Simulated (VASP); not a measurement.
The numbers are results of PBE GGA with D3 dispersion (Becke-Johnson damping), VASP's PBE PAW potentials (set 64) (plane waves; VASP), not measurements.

Input for VASP

POSCAR:
```
Bi2Te3, 1 layers
1
    4.3603821444    -0.0000000000     0.0000000000
   -2.1801910722     3.7762014506    -0.0000000000
    0.0000000000    -0.0000000000    23.7329891584
Bi Te
2 3
Direct
  0.3333330000   0.6666670000   0.4135175391
  0.0000000000   1.0000000000   0.5864824609
  0.0000000000   0.0000000000   0.3402341658
  0.6666670000   0.3333330000   0.5000000000
  0.3333330000   0.6666670000   0.6597658342
```

File KPOINTS:
```
Automatic mesh
0
Gamma
12 12 1
0 0 0
```

### INCAR
```
SIGMA=0.05
ISMEAR=0
LWAVE=.True.
LREAL=.False.
LMAXMIX=4
SYSTEM=Bi2Te3, 1 layers
IVDW=12
LCHARG=.False.
LVHAR=.True.
LASPH=.True.   ! aspherical one-centre terms
ALGO=Normal
NELMIN=4
NELM=100   ! most electronic steps
SYMPREC=1E-4
GGA=PE   ! PBE
LORBIT=11   ! lm-projected
PREC=Normal
ENCUT=400   ! plane-wave cut-off (eV)
EDIFF=1E-6
```

POTCAR, in this order: Bi_d Te (PBE.64 set). Program: vasp_std. Read from the step before: WAVECAR.

Question: Predict the energy per atom (σ→0), dispersion energy.

Answer: 
- energy per atom (σ→0) = -4022 meV/atom
- dispersion energy = -1.776 eV

**OSZICAR**
```
       N       E                     dE             d eps       ncg     rms          rms(c)
DAV:   1    -0.183359671389E+02   -0.18336E+02   -0.35095E-03  1064   0.785E-01    0.912E-03
DAV:   2    -0.183359641890E+02    0.29499E-05   -0.12241E-05  1276   0.300E-02    0.443E-03
DAV:   3    -0.183359642758E+02   -0.86718E-07   -0.18643E-06   800   0.851E-03    0.250E-03
DAV:   4    -0.183359645211E+02   -0.24530E-06   -0.20483E-07   580   0.449E-03
   1 F= -.20112203E+02 E0= -.20112203E+02  d E =-.363488E-11
```

The cell is a sheet with vacuum, built from Bi2Te3 (tetradymite).
